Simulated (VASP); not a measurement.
OSZICAR of a VASP run on InN (space group P6_3mc):

OSZICAR:
```
       N       E                     dE             d eps       ncg     rms          rms(c)
DAV:   1     0.322416477703E+03    0.32242E+03   -0.15933E+04  2824   0.197E+03
DAV:   2     0.151607535825E+02   -0.30726E+03   -0.29948E+03  2996   0.444E+02
DAV:   3    -0.246720551104E+02   -0.39833E+02   -0.39266E+02  3736   0.174E+02
DAV:   4    -0.258988497575E+02   -0.12268E+01   -0.12225E+01  3358   0.329E+01
DAV:   5    -0.259398684247E+02   -0.41019E-01   -0.41011E-01  3844   0.537E+00    0.149E+01
DAV:   6    -0.212100668220E+02    0.47298E+01   -0.20276E+01  4902   0.615E+01    0.115E+01
DAV:   7    -0.213442961729E+02   -0.13423E+00   -0.22511E+00  2930   0.119E+01    0.350E+00
DAV:   8    -0.213119689844E+02    0.32327E-01   -0.20437E-01  4446   0.530E+00    0.187E+00
DAV:   9    -0.213027620651E+02    0.92069E-02   -0.49832E-02  4586   0.325E+00    0.409E-01
DAV:  10    -0.213014480563E+02    0.13140E-02   -0.65507E-03  4598   0.112E+00    0.214E-01
DAV:  11    -0.213021091156E+02   -0.66106E-03   -0.54910E-03  4696   0.707E-01    0.164E-01
DAV:  12    -0.213018381365E+02    0.27098E-03   -0.12597E-03  4388   0.434E-01    0.359E-02
DAV:  13    -0.213018482980E+02   -0.10161E-04   -0.89477E-05  3374   0.725E-02    0.106E-02
DAV:  14    -0.213018479554E+02    0.34258E-06   -0.26279E-06  3238   0.161E-02
   1 F= -.21301848E+02 E0= -.21301415E+02  d E =-.865199E-03
```

### Question
Which electronic solver shows in the log?

### Answer
It is blocked Davidson (ALGO = Normal, or the opening steps of other solvers). The INCAR had ALGO = Normal.

### Question
Can the final energy be trusted as converged?

### Answer
The calculation finished and met its thresholds. It stopped with EDIFF = 1E-6, NELM = 100 (PBE GGA, plane waves, VASP's PBE PAW potentials (set 64)).

The structure is a computed database's InN entry with its cell scaled, and it is under compression (about 7 GPa in this run); how it stands against other phases isn't given here. The cell was not relaxed at this level.
